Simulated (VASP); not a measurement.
# OsF (P6_3/mmc) in VASP: notebook, part 2 of 2

VASP 6.6.1. Earlier steps stand in the parts before.

## Step 4: Single point, PBE, collinear spin, typed start

This run uses another cell than the first one, of 10.84 Å³/atom, 0.883 times its volume.

The input, INCAR:

```
PREC = Accurate ; ENCUT = 520
EDIFF = 1E-7 ; ISMEAR = 0
SIGMA = 0.1 ; LREAL = False
LASPH = True ; NELM = 150
ALGO = Normal ; ISIF = 2
LWAVE = False ; LCHARG = True
ISPIN = 2 ; MAGMOM = 1 1 0 0
LORBIT = 11 ; LMAXMIX = 4
GGA = PE ; LELF = True
LVHAR = True ; NBANDS = 27
```

The input, KPOINTS:

```
Automatic mesh
0
Gamma
  6 6 4
```

The input, POSCAR:

```
OsF
1.0
    3.1207204600      0.0000000000      0.0000000000
   -1.5603602300      2.7026231900      0.0000000000
    0.0000000000      0.0000000000      5.1416666500
Os F
2 2
Direct
    0.3333333300      0.6666666700      0.7500000000
    0.6666666700      0.3333333300      0.2500000000
    0.0000000000      0.0000000000      0.0000000000
    0.0000000000      0.0000000000      0.5000000000
```

Potentials or basis: VASP PAW PBE potentials, release 64 (Os, F).

Launch:

```
cat potpaw_PBE.64/Os/POTCAR potpaw_PBE.64/F/POTCAR > POTCAR
mpirun -np 1 vasp_std > vasp.out
```

OUTCAR:

```text
PREC = Accurate
   ENCUT = 520
   EDIFF = 1E-7
   ISMEAR = 0
   LREAL = False
   LASPH = True
   NELM = 150
   ISIF = 2
   ISPIN = 2
   LORBIT = 11
   GGA = PE

 ion  position               nearest neighbor table
   1  0.333  0.667  0.750-   3 2.21   4 2.21   3 2.21   4 2.21   3 2.21   4 2.21   2 3.14   2 3.14
                             2 3.14   2 3.14   2 3.14   2 3.14
   2  0.667  0.333  0.250-   3 2.21   4 2.21   3 2.21   4 2.21   3 2.21   4 2.21   1 3.14   1 3.14
                             1 3.14   1 3.14   1 3.14   1 3.14
   3  0.000  0.000  0.000-   1 2.21   2 2.21   1 2.21   2 2.21   2 2.21   1 2.21
   4  0.000  0.000  0.500-   1 2.21   2 2.21   1 2.21   2 2.21   2 2.21   1 2.21

  LATTYP: Found a hexagonal cell.
 ALAT       =     3.1207204600
 C/A-ratio  =     1.6475896242

  Lattice vectors:

 A1 = (   3.1207204600,   0.0000000000,   0.0000000000)
[... 1467 lines left out ...]

------------------------ aborting loop because EDIFF is reached ----------------------------------------

  FORCE on cell =-STRESS in cart. coord.  units (eV):
  Direction    XX          YY          ZZ          XY          YZ          ZX
  --------------------------------------------------------------------------------------
  -------------------------------------------------------------------------------------
  Total       14.4502291     14.4502290     11.9170603      0.0000000      0.0000000     -0.0000000
  in kB      533.8767784    533.8767759    440.2865653      0.0000000      0.0000000     -0.0000000
  external PRESSURE =     502.6800399 kB  Pullay stress =       0.0000000 kB

 VOLUME and BASIS-vectors are now :
 -----------------------------------------------------------------------------
  energy-cutoff  :      520.00
  volume of cell :       43.37
      direct lattice vectors                 reciprocal lattice vectors
     3.120720460  0.000000000  0.000000000     0.320438826  0.185005443  0.000000000
    -1.560360230  2.702623190  0.000000000     0.000000000  0.370010886  0.000000000
     0.000000000  0.000000000  5.141666650     0.000000000  0.000000000  0.194489466

 POSITION                                       TOTAL-FORCE (eV/Angst)
 -----------------------------------------------------------------------------------
     -0.00000      1.80175      3.85625        -0.000000     -0.000000      0.000000
      1.56036      0.90087      1.28542         0.000000      0.000000      0.000000
      0.00000      0.00000      0.00000         0.000000      0.000000      0.000000
      0.00000      0.00000      2.57083        -0.000000      0.000000      0.000000
 -----------------------------------------------------------------------------------
    total drift:                               -0.000006      0.000003     -0.000000

  FREE ENERGIE OF THE ION-ELECTRON SYSTEM (eV)
  ---------------------------------------------------
  free  energy   TOTEN  =       -17.8864663689 eV

  energy  without entropy=      -17.8533911615  energy(sigma->0) =      -17.86992877

 total charge

# of ion       s       p       d       tot
------------------------------------------
    1        0.437   0.379   6.026   6.842
    2        0.437   0.379   6.026   6.842
    3        1.806   4.286   0.000   6.092
    4        1.806   4.286   0.000   6.092
--------------------------------------------------
tot          4.486   9.331  12.051  25.868

 magnetization (x)

# of ion       s       p       d       tot
------------------------------------------
    1        0.000   0.000   0.083   0.084
    2        0.000   0.000   0.083   0.084
    3        0.000   0.006   0.000   0.007
    4        0.000   0.006   0.000   0.007
--------------------------------------------------
tot          0.002   0.014   0.166   0.182
```

OSZICAR:

```text
N       E                     dE             d eps       ncg     rms          rms(c)
DAV:   1     0.216812196842E+03    0.21681E+03   -0.14843E+04  2268   0.110E+03
DAV:   2    -0.826433190833E+01   -0.22508E+03   -0.20415E+03  2340   0.330E+02
DAV:   3    -0.190236976811E+02   -0.10759E+02   -0.10225E+02  2638   0.675E+01
[... 12 lines left out ...]
DAV:  16    -0.178864622762E+02   -0.73065E-05   -0.14612E-05  2370   0.241E-02    0.781E-03
DAV:  17    -0.178864650559E+02   -0.27796E-05   -0.42391E-06  2460   0.127E-02    0.367E-03
DAV:  18    -0.178864659959E+02   -0.94005E-06   -0.22679E-06  2371   0.898E-03    0.217E-03
DAV:  19    -0.178864663378E+02   -0.34187E-06   -0.11819E-06  2326   0.660E-03    0.706E-04
DAV:  20    -0.178864663689E+02   -0.31057E-07   -0.45417E-07  2323   0.406E-03
   1 F= -.17886466E+02 E0= -.17869929E+02  d E =-.330752E-01  mag=     0.1831
```

Wall time 33 s (1 thread of Intel Xeon 6975P-C (Granite Rapids), shared host); peak memory 0.19 GiB.

What came out:

* Free energy: -17.8865 eV
* Pressure: 50.3 GPa
* Band gap on the k mesh: none (metal or under the smearing width)
* Net moment: 0.18 μB per cell
* Site moments: Os +0.08; F +0.01 μB
* Valence electrons inside the program's atomic spheres: Os 6.84; F 6.09

Caveat: the k mesh is coarse (spacing up to 0.39 Å⁻¹), so the values aren't converged; the pressure on the cell as given is tens of GPa. The run has no spin-orbit coupling, so splittings on Os are missing.

## Step 5: The runs side by side

| task | spin | cell | k mesh | cutoff (eV) | mesh quality | gap on the mesh (eV) | pressure (GPa) |
| --- | --- | --- | --- | --- | --- | --- | --- |
| single point | off | P6_3/mmc, 12.28 Å³/atom | 15 × 15 × 12 | 520 | not flagged | none | -0.2 |
| relaxation of cell and atoms | off | relaxed | 15 × 15 × 12 | 600 | not flagged | none | 0.0 |
| single point | collinear, typed start | P6_3/mmc, 10.84 Å³/atom | 6 × 6 × 4 | 520 | coarse | none | 50.3 |

Alike in all rows: level PBE; potentials or basis VASP PAW PBE potentials, release 64 (Os, F); smearing gaussian 0.1 eV.

Caveats: some runs use coarse meshes; the pressure on the cell as given is tens of GPa (some runs).

Absolute energies hang on the potentials; compare differences alone.
